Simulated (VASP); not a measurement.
Write the native input for VASP 6.6.1 that does the following.

* Task: single point
* Functional: PBE
* Potentials or basis: VASP PAW PBE potentials, release 64 (Mg, Al, Ge_d, Ba_sv)
* Cutoff: 520 eV
* k mesh: 3 × 4 × 3
* Occupations: tetrahedron
* Spin: no spin polarisation
* Dipole correction: no
* Further INCAR settings: ALGO = Normal; EDIFF = 1e-06; NBANDS = 30

The structure of BaMgAlGe2 (a cell with a defect) lies in POSCAR:

```
BaMgAlGe2
1.0
    0.0128790000      4.8613260000      0.0893520000
    4.6788950000      0.0128790000     -0.0435070000
    2.3986640000      2.3287130000     -5.7074290000
Mg Al Ge Ba
1 1 2 1
Direct
    0.7558003029      0.3093183576      0.5486741499
    0.1444232467      0.7484155231      0.5082222121
    0.4000956767      0.2674430984      0.2803806586
    0.5328672199      0.6975611267      0.7423352897
    0.9946981943      0.0246779392      0.0276453040
```

The cell was built by a generator and needn't be a form met in nature.

These files were run (other wordings do the same):

INCAR

```
SYSTEM = BaMgAlGe2
PREC = Accurate
ENCUT = 520
EDIFF = 1E-6
ISMEAR = -5
SIGMA = 0.1
LREAL = .False.
LASPH = .True.
NELM = 100
ALGO = Normal
ISIF = 2
LWAVE = .False.
LCHARG = .False.
GGA = PE
NBANDS = 30
```

KPOINTS

```
Automatic mesh
0
Gamma
  3 4 3
  0 0 0
```

Potentials or basis: VASP PAW PBE potentials, release 64 (Mg, Al, Ge_d, Ba_sv).

Launch:

```sh
$ cat potpaw_PBE.64/Mg/POTCAR potpaw_PBE.64/Al/POTCAR potpaw_PBE.64/Ge_d/POTCAR potpaw_PBE.64/Ba_sv/POTCAR > POTCAR
$ mpirun -np 1 vasp_std > vasp.out
```

It gave:

- Pressure: 0.4 GPa
- Largest force: 1.778 eV/Å
- Band gap on the k mesh: none (metal or under the smearing width)

Caveat: the k mesh is coarse (spacing up to 0.46 Å⁻¹), so the values aren't converged; tetrahedron occupations give inexact forces and stress in metals.

Run time: 48 s on 1 thread of AMD EPYC 9R45 (Zen 5), with other jobs on the host, peak memory 0.26 GiB.
